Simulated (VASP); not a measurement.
# ZnB (Pm-3m) in VASP: reference runs

Aim: a first look at ZnB with PBE, on the cell as given and on a disturbed one, then over a range of volumes.

Program: VASP 6.6.1. These are calculated values, not measurements. Logs are shortened: lines on timing, memory, paths and dates and some standing lists are left out, and cuts for length are marked.

### Step 1. The crystal as given

It takes space group Pm-3m (No. 221, cubic). Conventional cell: a = 2.807 Å, b = 2.807 Å, c = 2.807 Å, α = 90.00°, β = 90.00°, γ = 90.00°. Zn (site symmetry m-3m) is surrounded by 8 B at 2.43 Å. Around B (site symmetry m-3m) lie 8 Zn at 2.43 Å.

The cell was built by a generator and needn't be a form met in nature.

### Step 2. Single point, PBE

The input, INCAR:

```
SYSTEM = ZnB
PREC = Accurate
ENCUT = 520
EDIFF = 1E-7
ISMEAR = -1
SIGMA = 0.05
LREAL = .False.
LASPH = .True.
NELM = 60
ALGO = Normal
ISIF = 2
LWAVE = .False.
LCHARG = .False.
GGA = PE
NBANDS = 14
```

The input, KPOINTS:

```
Automatic mesh
0
Gamma
  9 9 9
  0 0 0
```

The input, POSCAR:

```
ZnB
1.0
    2.8073700000      0.0000000000      0.0000000000
    0.0000000000      2.8073700000      0.0000000000
    0.0000000000      0.0000000000      2.8073700000
Zn B
1 1
Direct
    0.0000000000      0.0000000000      0.0000000000
    0.5000000000      0.5000000000      0.5000000000
```

Potentials or basis: VASP PAW PBE potentials, release 64 (Zn, B).

The run is started by

```bash
> cat potpaw_PBE.64/Zn/POTCAR potpaw_PBE.64/B/POTCAR > POTCAR
> mpirun -np 1 vasp_std > vasp.out
```

OUTCAR:

```text
SYSTEM = ZnB
   PREC = Accurate
   ENCUT = 520
   EDIFF = 1E-7
   ISMEAR = -1
   LREAL = .False.
   LASPH = .True.
   NELM = 60
   ISIF = 2
   GGA = PE

 ion  position               nearest neighbor table
   1  0.000  0.000  0.000-   2 2.43   2 2.43   2 2.43   2 2.43   2 2.43   2 2.43   2 2.43   2 2.43

   2  0.500  0.500  0.500-   1 2.43   1 2.43   1 2.43   1 2.43   1 2.43   1 2.43   1 2.43   1 2.43

  LATTYP: Found a simple cubic cell.
 ALAT       =     2.8073700000

  Lattice vectors:

 A1 = (   2.8073700000,   0.0000000000,   0.0000000000)
 A2 = (   0.0000000000,   2.8073700000,   0.0000000000)
 A3 = (   0.0000000000,   0.0000000000,   2.8073700000)

Analysis of symmetry for initial positions (statically):
=====================================================================
 Subroutine PRICEL returns:
 Original cell was already a primitive cell.

 Routine SETGRP: Setting up the symmetry group for a
 simple cubic supercell.

 Subroutine GETGRP returns: Found 48 space group operations
 (whereof 48 operations were pure point group operations)
 out of a pool of 48 trial point group operations.

The static configuration has the point symmetry O_h .

Analysis of symmetry for dynamics (positions and initial velocities):
=====================================================================
 Subroutine PRICEL returns:
 Original cell was already a primitive cell.

 Routine SETGRP: Setting up the symmetry group for a
 simple cubic supercell.

 Subroutine GETGRP returns: Found 48 space group operations
 (whereof 48 operations were pure point group operations)
 out of a pool of 48 trial point group operations.

The dynamic configuration has the point symmetry O_h .

 Subroutine INISYM returns: Found 48 space group operations
 (whereof 48 operations are pure point group operations),
 and found     1 'primitive' translations

----------------------------------------------------------------------------------------

                                     Primitive cell

  volume of cell :      22.1258

  direct lattice vectors                    reciprocal lattice vectors
     2.807370000  0.000000000  0.000000000     0.356205274  0.000000000  0.000000000
     0.000000000  2.807370000  0.000000000     0.000000000  0.356205274  0.000000000
     0.000000000  0.000000000  2.807370000     0.000000000  0.000000000  0.356205274

  length of vectors
     2.807370000  2.807370000  2.807370000     0.356205274  0.356205274  0.356205274

  position of ions in fractional coordinates (direct lattice)
     0.000000000  0.000000000  0.000000000
[... 85 lines left out ...]
   ISYM   =      2    0-nonsym 1-usesym 2-fastsym
   POTIM  = 0.5000    time-step for ionic-motion
   TEBEG  =    0.0;   TEEND  =   0.0 temperature during run
   PSTRESS=    0.0 pullay stress
   NELECT =      15.0000    total number of electrons
   NUPDOWN=      -1.0000    fix difference up-down
   EMIN   =  10.00;   EMAX   =-10.00  energy-range for DOS
   EFERMI =   0.00;   METHOD = LEGACY
   ISMEAR =    -1;   SIGMA  =   0.05  broadening in eV -4-tet -1-fermi 0-gaus
   EFERMI_NEDOS =   21; number of points for ismear=-14 and -15
   IALGO  =     38    algorithm
   IMIX   =      4    mixing-type and parameters
     AMIX     =   0.40;   BMIX     =  1.00
     AMIX_MAG =   1.60;   BMIX_MAG =  1.00
  volume/ion in A,a.u.               =      11.06        74.66
  Fermi-wavevector in a.u.,A,eV,Ry     =   1.438155  2.717718 28.140778  2.068289
  Thomas-Fermi vector in A             =   2.557153
   LORBIT       =      0    0 simple, 1 ext, 2 COOP (PROOUT), +10 PAW based schemes
   GGA     = PE    functional components
   LHFCALC =     F    Hartree Fock is set to
   AEXX    =    0.0000 exact exchange contribution
   IVDW    =     0    specifies the selected vdW correction
   LEPSILON=     F    determine dielectric tensor
   LRPA    =     F    only Hartree local field effects (RPA)
 non-spin polarized calculation
  energy-cutoff  :      520.00
  volume of cell :       22.13
 maximum number of plane-waves:       619
 NGX is ok and might be reduce to    24
   NGX = 11   NGY = 11   NGZ = 11

 number of electron      15.0000019 magnetization

 Free energy of the ion-electron system (eV)
  ---------------------------------------------------
  ext. energy  EPLUGINS =         0.00000000
  ---------------------------------------------------
  free energy    TOTEN  =        -5.37269404 eV

  energy without entropy =       -5.36486486  energy(sigma->0) =       -5.36877945

 E-fermi :   4.7701     XC(G=0): -11.9196

 val. band max:        4.7037097070   @ k =   0.4444   0.3333   0.3333
 cond. band min:       4.8140797164   @ k =   0.4444   0.4444   0.0000
 fundamental gap:      0.1103700094
 Fermi energy:         4.7701341207

 k-point     1 :       0.0000    0.0000    0.0000
  band No.  band energies     occupation
      1      -8.0851      2.00000
      2      -3.4771      2.00000
      3      -3.4771      2.00000
      4      -2.6437      2.00000
      5      -2.6437      2.00000
      6      -2.6437      2.00000
      7       6.5472      0.00000
      8       6.5472      0.00000
      9       6.5472      0.00000
     10      11.8629      0.00000
     11      14.4396      0.00000
     12      14.4396      0.00000
     13      22.0492      0.00000
     14      22.0492      0.00000
[... 377 lines left out ...]
      1      -4.3002      2.00000
      2      -3.3146      2.00000
      3      -3.0592      2.00000
      4      -2.9698      2.00000
      5      -2.6702      2.00000
      6      -1.4941      2.00000
      7       0.1609      2.00000
      8       3.7121      2.00000
      9       6.9557      0.00000
     10       8.5945      0.00000
     11      14.3798      0.00000
     12      15.6788      0.00000
     13      19.5241      0.00000
     14      21.8535      0.00000

 [... further k-points ...]
[... 5 lines left out ...]
  --------------------------------------------------------------------------------------
  -------------------------------------------------------------------------------------
  Total        0.0818062      0.0818062      0.0818062     -0.0000000     -0.0000000      0.0000000
  in kB        5.9237623      5.9237623      5.9237623     -0.0000000     -0.0000000      0.0000000
  external PRESSURE =       5.9237623 kB  Pullay stress =       0.0000000 kB

 VOLUME and BASIS-vectors are now :
 -----------------------------------------------------------------------------
  energy-cutoff  :      520.00
  volume of cell :       22.13
      direct lattice vectors                 reciprocal lattice vectors
     2.807370000  0.000000000  0.000000000     0.356205274  0.000000000  0.000000000
     0.000000000  2.807370000  0.000000000     0.000000000  0.356205274  0.000000000
     0.000000000  0.000000000  2.807370000     0.000000000  0.000000000  0.356205274

 POSITION                                       TOTAL-FORCE (eV/Angst)
 -----------------------------------------------------------------------------------
      0.00000      0.00000      0.00000         0.000000      0.000000      0.000000
      1.40369      1.40369      1.40369         0.000000      0.000000      0.000000
 -----------------------------------------------------------------------------------
    total drift:                                0.000000      0.000000      0.000000

  FREE ENERGIE OF THE ION-ELECTRON SYSTEM (eV)
  ---------------------------------------------------
  free  energy   TOTEN  =        -5.3726940354 eV

  energy  without entropy=       -5.3648648616  energy(sigma->0) =       -5.36877945
```

OSZICAR:

```text
N       E                     dE             d eps       ncg     rms          rms(c)
DAV:   1     0.567081122987E+02    0.56708E+02   -0.74884E+03   986   0.146E+03
DAV:   2    -0.357502895843E+01   -0.60283E+02   -0.54755E+02  1082   0.241E+02
DAV:   3    -0.587691634193E+01   -0.23019E+01   -0.22785E+01  1142   0.469E+01
DAV:   4    -0.588575324121E+01   -0.88369E-02   -0.88361E-02  1124   0.269E+00
DAV:   5    -0.588576337636E+01   -0.10135E-04   -0.10135E-04  1100   0.999E-02    0.572E+00
DAV:   6    -0.543027574573E+01    0.45549E+00   -0.18758E+00  1196   0.400E+01    0.512E+00
DAV:   7    -0.538293772363E+01    0.47338E-01   -0.22358E-01  1172   0.101E+01    0.241E+00
DAV:   8    -0.537343978740E+01    0.94979E-02   -0.13191E-02  1092   0.150E+00    0.468E-01
DAV:   9    -0.537274289179E+01    0.69690E-03   -0.20390E-03  1254   0.105E+00    0.464E-02
DAV:  10    -0.537269289453E+01    0.49997E-04   -0.32125E-04  1320   0.373E-01    0.160E-02
DAV:  11    -0.537269448476E+01   -0.15902E-05   -0.13804E-05  1040   0.419E-02    0.500E-03
DAV:  12    -0.537269403097E+01    0.45379E-06   -0.48209E-07  1102   0.832E-03    0.796E-04
DAV:  13    -0.537269403538E+01   -0.44136E-08   -0.51923E-08   574   0.214E-03
   1 F= -.53726940E+01 E0= -.53687794E+01  d E =-.782917E-02
```

It took 7.8 s on 1 thread of AMD EPYC 9R45 (Zen 5), shared host; peak memory 0.1 GiB.

Results:

- Free energy: -5.3727 eV
- Pressure: 0.6 GPa
- Band gap on the k mesh: none (metal or under the smearing width)

### Step 3. Single point, PBE (atoms moved at random, drawn with an rms of 0.05 Å)

The input, INCAR:

```
SYSTEM = ZnB
PREC = Accurate
ENCUT = 520
EDIFF = 1E-7
ISMEAR = -1
SIGMA = 0.05
LREAL = .FALSE.
LASPH = .TRUE.
NELM = 80
ALGO = Normal
ISIF = 2
LWAVE = .FALSE.
LCHARG = .FALSE.
GGA = PE
NBANDS = 14
```

The input, KPOINTS:

```
regular mesh
0
G
  9 9 9
  0 0 0
```

The input, POSCAR:

```
ZnB
1.0
    2.8073700000      0.0000000000      0.0000000000
    0.0000000000      2.8073700000      0.0000000000
    0.0000000000      0.0000000000      2.8073700000
Zn B
1 1
Direct
   -0.0191310000     -0.0084250000      0.0009950000
    0.5015470000      0.5061730000      0.5041050000
```

Potentials or basis: VASP PAW PBE potentials, release 64 (Zn, B).

The run is started by

```bash
> cat potpaw_PBE.64/Zn/POTCAR potpaw_PBE.64/B/POTCAR > POTCAR
> mpirun -np 1 vasp_std > vasp.out
```

OUTCAR:

```text
SYSTEM = ZnB
   PREC = Accurate
   ENCUT = 520
   EDIFF = 1E-7
   ISMEAR = -1
   LREAL = .FALSE.
   LASPH = .TRUE.
   NELM = 80
   ISIF = 2
   GGA = PE

 ion  position               nearest neighbor table
   1  0.981  0.992  0.001-   2 2.37   2 2.38   2 2.42   2 2.43   2 2.44   2 2.45   2 2.48   2 2.49

   2  0.502  0.506  0.504-   1 2.37   1 2.38   1 2.42   1 2.43   1 2.44   1 2.45   1 2.48   1 2.49

  LATTYP: Found a simple cubic cell.
 ALAT       =     2.8073700000

  Lattice vectors:

 A1 = (   2.8073700000,   0.0000000000,   0.0000000000)
 A2 = (   0.0000000000,   2.8073700000,   0.0000000000)
 A3 = (   0.0000000000,   0.0000000000,   2.8073700000)

Analysis of symmetry for initial positions (statically):
=====================================================================
 Subroutine PRICEL returns:
 Original cell was already a primitive cell.

 Routine SETGRP: Setting up the symmetry group for a
 simple cubic supercell.

 Subroutine GETGRP returns: Found  1 space group operations
 (whereof  1 operations were pure point group operations)
 out of a pool of 48 trial point group operations.

The static configuration has the point symmetry C_1 .

Analysis of symmetry for dynamics (positions and initial velocities):
=====================================================================
 Subroutine PRICEL returns:
 Original cell was already a primitive cell.

 Routine SETGRP: Setting up the symmetry group for a
 simple cubic supercell.

 Subroutine GETGRP returns: Found  1 space group operations
 (whereof  1 operations were pure point group operations)
 out of a pool of 48 trial point group operations.

The dynamic configuration has the point symmetry C_1 .

 Subroutine INISYM returns: Found  1 space group operations
 (whereof  1 operations are pure point group operations),
 and found     1 'primitive' translations

----------------------------------------------------------------------------------------

                                     Primitive cell

  volume of cell :      22.1258

  direct lattice vectors                    reciprocal lattice vectors
     2.807370000  0.000000000  0.000000000     0.356205274  0.000000000  0.000000000
     0.000000000  2.807370000  0.000000000     0.000000000  0.356205274  0.000000000
     0.000000000  0.000000000  2.807370000     0.000000000  0.000000000  0.356205274

  length of vectors
     2.807370000  2.807370000  2.807370000     0.356205274  0.356205274  0.356205274

  position of ions in fractional coordinates (direct lattice)
     0.980869000  0.991575000  0.000995000
     0.501547000  0.506173000  0.504105000

  ion indices of the primitive-cell ions
   primitive index   ion index
                 1           1
                 2           2

----------------------------------------------------------------------------------------

 KPOINTS: regular mesh

Automatic generation of k-mesh.
 Grid dimensions read from file:
 generate k-points for:    9    9    9

 Generating k-lattice:

[... 40 lines left out ...]
 -0.111111  0.222222  0.000000      2.000000
 -0.222222  0.000000  0.111111      2.000000
 [... further k-points ...]
   k-points           NKPTS =    365   k-points in BZ     NKDIM =    365   number of bands    NBANDS=     14
   number of dos      NEDOS =    301   number of ions     NIONS =      2
   total plane-waves  NPLWV =  13824
   dimension x,y,z NGX =    24 NGY =   24 NGZ =   24
   dimension x,y,z NGXF=    48 NGYF=   48 NGZF=   48
   ions per type =               1   1
   NGX,Y,Z   is equivalent  to a cutoff of  14.21, 14.21, 14.21 a.u.
   NGXF,Y,Z  is equivalent  to a cutoff of  28.42, 28.42, 28.42 a.u.
 SYSTEM =  ZnB
   PREC   = accura    normal or accurate (medium, high low for compatibility)
   ISTART =      0    job   : 0-new  1-cont  2-samecut
   ICHARG =      2    charge: 1-file 2-atom 10-const
   ISPIN  =      1    spin polarized calculation?
   LNONCOLLINEAR =      F non collinear calculations
   LSORBIT =      F    spin-orbit coupling
   LASPH  =      T    aspherical Exc in radial PAW
   ENCUT  =  520.0 eV  38.22 Ry    6.18 a.u.   5.22  5.22  5.22*2*pi/ulx,y,z
   NELM   =     80;   NELMIN=  2; NELMDL= -5     # of ELM steps
   EDIFF  = 0.1E-06   stopping-criterion for ELM
   LREAL  =      F    real-space projection
   EDIFFG = 0.1E-05   stopping-criterion for IOM
   NSW    =      0    number of steps for IOM
   IBRION =     -1    ionic relax: 0-MD 1-quasi-New 2-CG
   NFREE  =      0    steps in history (QN), initial steepest desc. (CG)
   ISIF   =      2    stress and relaxation
   ISYM   =      2    0-nonsym 1-usesym 2-fastsym
   POTIM  = 0.5000    time-step for ionic-motion
   TEBEG  =    0.0;   TEEND  =   0.0 temperature during run
   PSTRESS=    0.0 pullay stress
   NELECT =      15.0000    total number of electrons
   NUPDOWN=      -1.0000    fix difference up-down
   EMIN   =  10.00;   EMAX   =-10.00  energy-range for DOS
   EFERMI =   0.00;   METHOD = LEGACY
   ISMEAR =    -1;   SIGMA  =   0.05  broadening in eV -4-tet -1-fermi 0-gaus
   EFERMI_NEDOS =   21; number of points for ismear=-14 and -15
   IALGO  =     38    algorithm
   IMIX   =      4    mixing-type and parameters
     AMIX     =   0.40;   BMIX     =  1.00
     AMIX_MAG =   1.60;   BMIX_MAG =  1.00
  volume/ion in A,a.u.               =      11.06        74.66
  Fermi-wavevector in a.u.,A,eV,Ry     =   1.438155  2.717718 28.140778  2.068289
  Thomas-Fermi vector in A             =   2.557153
   LORBIT       =      0    0 simple, 1 ext, 2 COOP (PROOUT), +10 PAW based schemes
   GGA     = PE    functional components
   LHFCALC =     F    Hartree Fock is set to
   AEXX    =    0.0000 exact exchange contribution
   IVDW    =     0    specifies the selected vdW correction
   LEPSILON=     F    determine dielectric tensor
   LRPA    =     F    only Hartree local field effects (RPA)
 non-spin polarized calculation
  energy-cutoff  :      520.00
  volume of cell :       22.13
 maximum number of plane-waves:       619
 NGX is ok and might be reduce to    24
   NGX = 11   NGY = 11   NGZ = 11

 number of electron      15.0000005 magnetization

 Free energy of the ion-electron system (eV)
  ---------------------------------------------------
  ext. energy  EPLUGINS =         0.00000000
  ---------------------------------------------------
  free energy    TOTEN  =        -5.37007712 eV

  energy without entropy =       -5.36232128  energy(sigma->0) =       -5.36619920

 E-fermi :   4.7680     XC(G=0): -11.9180

 val. band max:        4.7041989372   @ k =  -0.4444   0.3333   0.3333
 cond. band min:       4.8126958590   @ k =   0.0000   0.4444   0.4444
 fundamental gap:      0.1084969217
 Fermi energy:         4.7679891070

 k-point     1 :       0.0000    0.0000    0.0000
  band No.  band energies     occupation
      1      -8.0878      2.00000
      2      -3.4853      2.00000
      3      -3.4840      2.00000
      4      -2.6529      2.00000
      5      -2.6506      2.00000
      6      -2.6487      2.00000
      7       6.5423      0.00000
      8       6.5500      0.00000
      9       6.5635      0.00000
     10      11.8460      0.00000
     11      14.4047      0.00000
     12      14.4299      0.00000
     13      22.0596      0.00000
     14      22.0741      0.00000
[... 377 lines left out ...]
      1      -7.0133      2.00000
      2      -3.4081      2.00000
      3      -3.3330      2.00000
      4      -2.8535      2.00000
      5      -2.8032      2.00000
      6      -2.6748      2.00000
      7       2.9974      2.00000
      8       6.0728      0.00000
      9       7.5629      0.00000
     10      13.0428      0.00000
     11      15.5812      0.00000
     12      16.8773      0.00000
     13      18.8912      0.00000
     14      19.4756      0.00000

 [... further k-points ...]

------------------------ aborting loop because EDIFF is reached ----------------------------------------

  FORCE on cell =-STRESS in cart. coord.  units (eV):
  Direction    XX          YY          ZZ          XY          YZ          ZX
  --------------------------------------------------------------------------------------
  -------------------------------------------------------------------------------------
  Total        0.0941558      0.1035578      0.1126264      0.0414117      0.0063588      0.0089343
  in kB        6.8180284      7.4988491      8.1555237      2.9987150      0.4604532      0.6469497
  external PRESSURE =       7.4908004 kB  Pullay stress =       0.0000000 kB

 VOLUME and BASIS-vectors are now :
 -----------------------------------------------------------------------------
  energy-cutoff  :      520.00
  volume of cell :       22.13
      direct lattice vectors                 reciprocal lattice vectors
     2.807370000  0.000000000  0.000000000     0.356205274  0.000000000  0.000000000
     0.000000000  2.807370000  0.000000000     0.000000000  0.356205274  0.000000000
     0.000000000  0.000000000  2.807370000     0.000000000  0.000000000  0.356205274

 POSITION                                       TOTAL-FORCE (eV/Angst)
 -----------------------------------------------------------------------------------
      2.75366      2.78372      0.00279         0.059386      0.043239      0.009245
      1.40803      1.42101      1.41521        -0.059386     -0.043239     -0.009245
 -----------------------------------------------------------------------------------
    total drift:                               -0.000371      0.000523     -0.000186

  FREE ENERGIE OF THE ION-ELECTRON SYSTEM (eV)
  ---------------------------------------------------
  free  energy   TOTEN  =        -5.3700771216 eV

  energy  without entropy=       -5.3623212775  energy(sigma->0) =       -5.36619920
```

stdout:

```text
POSCAR found type information on POSCAR ZnB
 POSCAR found :  2 types and       2 ions
 scaLAPACK will be used
 LDA part: xc-table for (Slater+PW92), standard interpolation
 POSCAR, INCAR and KPOINTS ok, starting setup
 FFT: planning ... GRIDC
 FFT: planning ... GRID_SOFT
 FFT: planning ... GRID
 WAVECAR not read
 entering main loop
```

Wall time 60 s (1 thread of AMD EPYC 9R45 (Zen 5), shared host); peak memory 0.2 GiB.

Results:

* Free energy: -5.3701 eV
* Pressure: 0.7 GPa
* Largest force: 0.074 eV/Å
* Band gap on the k mesh: none (metal or under the smearing width)

Forces in eV/Å, atoms in the order of the input:
```
Zn   0.059  0.043  0.009
B   -0.059 -0.043 -0.009
```

Stress tensor (GPa, compression positive):
```
0.68 0.30 0.06
0.30 0.75 0.05
0.06 0.05 0.82
```

[end of part 1 of 2]
